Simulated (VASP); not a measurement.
Calculation: PW91 GGA, VASP's PBE PAW potentials (set 64) (plane waves; VASP).

A VASP calculation is set up with these files.

POSCAR:
```
ZrSe2
1
    1.9038115104    -3.2974984985     0.0000000000
    1.9038115104     3.2974984985    -0.0000000000
   -0.0000000000    -0.0000000000     6.5799035113
Zr Se
1 2
Direct
  0.0000000000   0.0000000000   0.0000000000
  0.3333330000   0.6666670000   0.2400884290
  0.6666670000   0.3333330000   0.7599115710
```

### INCAR
```
SYSTEM  =  ZrSe2
PREC  =  Accurate; ENCUT  =  520; LREAL  =  .FALSE.
LASPH  =  .TRUE.
EDIFF  =  1E-7; NELM  =  100; ALGO  =  Normal
LMAXMIX  =  4
ISMEAR  =  -5
GGA  =  91
ISIF  =  2
LWAVE  =  .FALSE.; LCHARG  =  .TRUE.; LORBIT  =  11
NEDOS  =  601
LEFG  =  .TRUE.
```

### KPOINTS
```
Automatic mesh
0
Gamma
8 8 4
0 0 0
```

POTCAR, in this order: Zr_sv Se (PBE.64 set). Program: vasp_std.

What VASP printed:

### OSZICAR
```
       N       E                     dE             d eps       ncg     rms          rms(c)
DAV:   1     0.177582441314E+03    0.17758E+03   -0.11745E+04  1120   0.136E+03
DAV:   2    -0.112133429064E+02   -0.18880E+03   -0.18751E+03  1528   0.301E+02
DAV:   3    -0.211141209438E+02   -0.99008E+01   -0.98847E+01  1912   0.654E+01
DAV:   4    -0.213921740064E+02   -0.27805E+00   -0.27799E+00  1648   0.870E+00
DAV:   5    -0.213957907681E+02   -0.36168E-02   -0.36167E-02  1696   0.923E-01    0.132E+01
DAV:   6    -0.197076062106E+02    0.16882E+01   -0.82591E+00  1312   0.149E+01    0.533E+00
DAV:   7    -0.196509431732E+02    0.56663E-01   -0.50656E-01  1472   0.428E+00    0.252E+00
DAV:   8    -0.196478907848E+02    0.30524E-02   -0.98413E-02  1536   0.194E+00    0.511E-01
DAV:   9    -0.196494870873E+02   -0.15963E-02   -0.93688E-03  1592   0.741E-01    0.233E-01
DAV:  10    -0.196497830645E+02   -0.29598E-03   -0.10134E-03  1656   0.262E-01    0.719E-02
DAV:  11    -0.196497913446E+02   -0.82801E-05   -0.57684E-05  1432   0.505E-02    0.242E-02
DAV:  12    -0.196498098403E+02   -0.18496E-04   -0.44201E-05  1368   0.397E-02    0.876E-03
DAV:  13    -0.196498129004E+02   -0.30601E-05   -0.29762E-06  1552   0.105E-02    0.293E-03
DAV:  14    -0.196498134583E+02   -0.55793E-06   -0.12583E-06  1400   0.702E-03    0.827E-04
DAV:  15    -0.196498134813E+02   -0.22974E-07   -0.81791E-08  1200   0.178E-03
   1 F= -.19649813E+02 E0= -.19649813E+02  d E =0.000000E+00
```

### OUTCAR
```
------------------------ aborting loop because EDIFF is reached ----------------------------------------
  FORCE on cell =-STRESS in cart. coord.  units (eV):
  Direction    XX          YY          ZZ          XY          YZ          ZX
  --------------------------------------------------------------------------------------
  Total       -0.0465150     -0.0465150      0.0801806      0.0000000      0.0000000      0.0000000
  in kB       -0.9020817     -0.9020818      1.5549683      0.0000000      0.0000000      0.0000000
  external PRESSURE =      -0.0830651 kB  Pullay stress =       0.0000000 kB
  volume of cell :       82.61
      direct lattice vectors                 reciprocal lattice vectors
     1.903811510 -3.297498498  0.000000000     0.262631042 -0.151630092  0.000000000
     1.903811510  3.297498498  0.000000000     0.262631042  0.151630092  0.000000000
     0.000000000  0.000000000  6.579903511     0.000000000  0.000000000  0.151977912
  FREE ENERGIE OF THE ION-ELECTRON SYSTEM (eV)
  ---------------------------------------------------
  free  energy   TOTEN  =       -19.6498134813 eV

  energy  without entropy=      -19.6498134813  energy(sigma->0) =      -19.64981348

 total charge

# of ion       s       p       d       tot
------------------------------------------
    1        2.167   6.003   1.445   9.615
    2        1.464   2.396   0.026   3.886
    3        1.464   2.396   0.026   3.886
--------------------------------------------------
tot          5.094  10.795   1.497  17.387

 Electric field gradients after diagonalization (V/A^2)
 (convention: |V_zz| > |V_xx| > |V_yy|)
----------------------------------------------------------------------
 ion       V_xx      V_yy      V_zz     asymmetry (V_yy - V_xx)/ V_zz
----------------------------------------------------------------------
   1      13.045    13.043   -26.088       0.000
   2       2.136     2.136    -4.272       0.000
   3       2.136     2.136    -4.272       0.000
```
(Selected blocks of OUTCAR.)

Without a dispersion term in the relaxation, distances and binding between the weakly bound layers, chains or molecules are unreliable, and so is what depends on them.

The compound is ZrSe2 in the 1T layered structure. It was relaxed first, which changed the volume by +9 %.
